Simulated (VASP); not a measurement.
Input:

```
CELL_PARAMETERS angstrom
      5.15931     0.00000     0.00000
      0.00000     3.31754     0.00000
      0.00000     0.00000    26.52647
ATOMIC_POSITIONS crystal
  Sc 0.25000 0.50000 0.35559
  Sc 0.75000 0.00000 0.31948
  Sc 0.25000 0.00000 0.46390
  Sc 0.75000 0.50000 0.42779
  Sc 0.25000 0.50000 0.57221
  Sc 0.75000 0.00000 0.53610
  Sc 0.25000 0.00000 0.68052
  Sc 0.75000 0.50000 0.64441
```

Level of theory: PBE GGA, VASP's PBE PAW potentials (set 64) (plane waves; VASP 6.6.1). Settings: PREC = Normal, EDIFF = 1E-5, 400 eV cut-off, 6×8×1 Γ-centred mesh, first-order Methfessel-Paxton smearing of 0.10 eV, potentials Sc_sv.

The ions are relaxed. Which structure does the run end with?

```
CELL_PARAMETERS angstrom
      5.15931     0.00000     0.00000
      0.00000     3.31754     0.00000
      0.00000     0.00000    26.52647
ATOMIC_POSITIONS crystal
  Sc 0.25000 0.50000 0.35982
  Sc 0.75000 0.00000 0.32140
  Sc 0.25000 0.00000 0.46365
  Sc 0.75000 0.50000 0.42470
  Sc 0.25000 0.50000 0.57530
  Sc 0.75000 0.00000 0.53635
  Sc 0.25000 0.00000 0.67860
  Sc 0.75000 0.50000 0.64018
```

How much energy does the relaxation gain?

The energy (σ→0) changes by -11.3 meV/atom, in 8 ionic steps.

```
step  E(σ→0) (eV)  max force (eV/Å)  pressure (GPa)  volume (Å³)
----  -----------  ----------------  --------------  -----------
1        -47.3287             0.457           -0.77       454.03
2        -47.3637             0.341           -0.72       454.03
3        -47.4087             0.132           -0.57       454.03
4        -47.4112             0.102           -0.51       454.03
5        -47.4137             0.073           -0.50       454.03
6        -47.4179             0.041           -0.46       454.03
7        -47.4181             0.042           -0.44       454.03
8        -47.4189             0.026           -0.42       454.03
```

The cell is a thin slab with vacuum, built from Sc (hcp): (100) face.
